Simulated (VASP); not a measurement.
All values below come from PBEsol GGA, VASP's PBE PAW potentials (set 64) (plane waves; VASP).

VASP input:

File POSCAR:
```
Yb
1
   -0.0000000000     2.6390869097     2.6390869097
    2.6390869097    -0.0000000000     2.6390869097
    2.6390869097     2.6390869097     0.0000000000
Yb
1
Direct
  0.0000000000   1.0000000000   0.0000000000
```

File KPOINTS:
```
k-points along high-symmetry lines
15
Line-mode
Reciprocal
  0.000000   0.000000   0.000000 ! GAMMA
  0.500000   0.000000   0.500000 ! X

  0.500000   0.000000   0.500000 ! X
  0.625000   0.250000   0.625000 ! U

  0.375000   0.375000   0.750000 ! K
  0.000000   0.000000   0.000000 ! GAMMA

  0.000000   0.000000   0.000000 ! GAMMA
  0.500000   0.500000   0.500000 ! L

  0.500000   0.500000   0.500000 ! L
  0.500000   0.250000   0.750000 ! W

  0.500000   0.250000   0.750000 ! W
  0.500000   0.000000   0.500000 ! X
```

### INCAR
```
! general
SYSTEM  = Yb
PREC    = Accurate
ENCUT   = 520   ! plane-wave cut-off (eV)
LREAL   = .False.   ! projection in real space or not
LASPH   = .True.   ! aspherical one-centre terms
ICHARG  = 11

! electronic loop
EDIFF   = 1E-7
NELM    = 100   ! most electronic steps
ALGO    = Normal   ! blocked Davidson
LMAXMIX = 6

! smearing
ISMEAR  = 0   ! Gaussian
SIGMA   = 0.05   ! width (eV)

! functional
GGA     = PS

! output
LWAVE   = .False.
LCHARG  = .False.
LORBIT  = 11   ! lm-projected
```

POTCAR, in this order: Yb_2 (PBE.64 set). Program: vasp_std. Read from the step before: CHGCAR.

Output of the run:

### OUTCAR
```
 ion  position               nearest neighbor table
   1  0.000  0.000  0.000-
  LATTYP: Found a face centered cubic cell.
 ALAT       =     5.2781738194
 Subroutine PRICEL returns:
 Original cell was already a primitive cell.
 Subroutine GETGRP returns: Found 48 space group operations
The static configuration has the point symmetry O_h .
The dynamic configuration has the point symmetry O_h .
 Subroutine INISYM returns: Found 48 space group operations
   k-points           NKPTS =     90   k-points in BZ     NKDIM =     90   number of bands    NBANDS=      8
   number of dos      NEDOS =    301   number of ions     NIONS =      1
   total plane-waves  NPLWV =  21952
   dimension x,y,z NGX =    28 NGY =   28 NGZ =   28
   dimension x,y,z NGXF=    56 NGYF=   56 NGZF=   56
   ions per type =               1
   PREC   = accura    normal or accurate (medium, high low for compatibility)
   ISTART =      0    job   : 0-new  1-cont  2-samecut
   ICHARG =     11    charge: 1-file 2-atom 10-const
   ISPIN  =      1    spin polarized calculation?
   LNONCOLLINEAR =      F non collinear calculations
   LSORBIT =      F    spin-orbit coupling
   INIWAV =      1    electr: 0-lowe 1-rand  2-diag
   ENCUT  =  520.0 eV  38.22 Ry    6.18 a.u.   6.94  6.94  6.94*2*pi/ulx,y,z
   NELM   =    100;   NELMIN=  2; NELMDL= -5     # of ELM steps
   EDIFF  = 0.1E-06   stopping-criterion for ELM
   LREAL  =      F    real-space projection
   NLSPLINE    = F    spline interpolate recip. space projectors
   LMAXMIX     =    6 max onsite mixed and CHGCAR
   VOSKOWN=      0    Vosko Wilk Nusair interpolation
   EDIFFG = 0.1E-05   stopping-criterion for IOM
   NSW    =      0    number of steps for IOM
   NBLOCK =      1;   KBLOCK =      1    inner block; outer block
   IBRION =     -1    ionic relax: 0-MD 1-quasi-New 2-CG
   NFREE  =      0    steps in history (QN), initial steepest desc. (CG)
   ISIF   =      2    stress and relaxation
   ISYM   =      2    0-nonsym 1-usesym 2-fastsym
   TEIN   =    0.0    initial temperature
   TEBEG  =    0.0;   TEEND  =   0.0 temperature during run
   SMASS  =  -3.00    Nose mass-parameter (am)
   PSTRESS=    0.0 pullay stress
   NELECT =       8.0000    total number of electrons
   EFERMI =   0.00;   METHOD = LEGACY
   ISMEAR =     0;   SIGMA  =   0.05  broadening in eV -4-tet -1-fermi 0-gaus
   IALGO  =     38    algorithm
   LDIAG  =      T    sub-space diagonalisation (order eigenvalues)
   IMIX   =      4    mixing-type and parameters
     AMIX     =   0.40;   BMIX     =  1.00
     AMIX_MAG =   1.60;   BMIX_MAG =  1.00
     AMIN     =   0.10
   GGA     = PS    functional components
   VOSKOWN =     0    Vosko Wilk Nusair interpolation
   LHFCALC =     F    Hartree Fock is set to
   LHFONE  =     F    Hartree Fock one center treatment
   AEXX    =    0.0000 exact exchange contribution
   IVDW    =     0    specifies the selected vdW correction
   LEPSILON=     F    determine dielectric tensor
   LRPA    =     F    only Hartree local field effects (RPA)
  energy-cutoff  :      520.00
  volume of cell :       36.76
      direct lattice vectors                 reciprocal lattice vectors
     0.000000000  2.639086910  2.639086910    -0.189459467  0.189459467  0.189459467
     2.639086910  0.000000000  2.639086910     0.189459467 -0.189459467  0.189459467
     2.639086910  2.639086910  0.000000000     0.189459467  0.189459467 -0.189459467
 k-point     1 :   0.0000 0.0000 0.0000  plane waves:     965
 k-point     2 :   0.0357 0.0000 0.0357  plane waves:     953
 k-point     3 :   0.0714 0.0000 0.0714  plane waves:     953
 k-point     4 :   0.1071 0.0000 0.1071  plane waves:     970
 k-point     5 :   0.1429 0.0000 0.1429  plane waves:     982
 k-point     6 :   0.1786 0.0000 0.1786  plane waves:     978
 k-point     7 :   0.2143 0.0000 0.2143  plane waves:     982
 k-point     8 :   0.2500 0.0000 0.2500  plane waves:     998
 k-point     9 :   0.2857 0.0000 0.2857  plane waves:     998
 k-point    10 :   0.3214 0.0000 0.3214  plane waves:    1010
 k-point    11 :   0.3571 0.0000 0.3571  plane waves:    1006
...
```

OSZICAR:
```
       N       E                     dE             d eps       ncg     rms          rms(c)
DAV:   1     0.265264089570E+01    0.26526E+01   -0.44894E+03  1472   0.867E+02
DAV:   2    -0.208268923663E+01   -0.47353E+01   -0.46956E+01  1768   0.514E+01
DAV:   3    -0.211100937043E+01   -0.28320E-01   -0.28116E-01  1968   0.445E+00
DAV:   4    -0.211107913816E+01   -0.69768E-04   -0.69759E-04  2016   0.176E-01
DAV:   5    -0.211107919447E+01   -0.56306E-07   -0.56507E-07  2032   0.416E-03
DAV:   6    -0.211107919471E+01   -0.24374E-09   -0.36149E-10  1912   0.113E-04
   1 F= -.21110792E+01 E0= -.21102192E+01  d E =-.171996E-02
```

File OUTCAR:
```
 val. band max:        1.6047029127   @ k =   0.5000   0.3214   0.6786

 cond. band min:       1.6329953549   @ k =   0.3482   0.3482   0.6964



 k-point     1 :       0.0000    0.0000    0.0000
  band No.  band energies     occupation
      1     -21.3275      2.00000
      2     -21.3275      2.00000
      3     -21.3275      2.00000
      4      -3.5280      2.00000
      5       4.6977      0.00000
      6       4.6977      0.00000
      7       4.6977      0.00000
      8       6.8884      0.00000

 k-point     2 :       0.0357    0.0000    0.0357
  band No.  band energies     occupation
      1     -21.3320      2.00000
      2     -21.3291      2.00000
      3     -21.3291      2.00000
      4      -3.4883      2.00000
      5       4.6326      0.00000
      6       4.7177      0.00000
      7       4.7177      0.00000
      8       6.8071      0.00000

 k-point     3 :       0.0714    0.0000    0.0714
  band No.  band energies     occupation
      1     -21.3454      2.00000
      2     -21.3339      2.00000
      3     -21.3339      2.00000
      4      -3.3700      2.00000
      5       4.4516      0.00000
      6       4.7776      0.00000
      7       4.7776      0.00000
      8       6.5729      0.00000

 k-point     4 :       0.1071    0.0000    0.1071
  band No.  band energies     occupation
      1     -21.3667      2.00000
      2     -21.3416      2.00000
      3     -21.3416      2.00000
      4      -3.1756      2.00000
      5       4.1889      0.00000
      6       4.8782      0.00000
      7       4.8782      0.00000
      8       6.2138      0.00000

 k-point     5 :       0.1429    0.0000    0.1429
  band No.  band energies     occupation
      1     -21.3947      2.00000
      2     -21.3518      2.00000
      3     -21.3518      2.00000
      4      -2.9094      2.00000
      5       3.8810      0.00000
      6       5.0204      0.00000
      7       5.0204      0.00000
      8       5.7705      0.00000
...
```

The 4f electrons are frozen in the core of the lanthanide potential, so the 4f levels are missing from the bands. Their shell is full in divalent Yb and carries no moment. The small gap of 0.03 eV between the printed band edges is taken only along this k-path and without spin-orbit coupling. It doesn't make Yb a semiconductor: real fcc Yb is a metal at ambient pressure. The density is held fixed in this step, so its total energy and stress have no physical meaning.

The crystal is elemental Yb in the fcc structure. It was relaxed first, which changed the volume by -11 %.
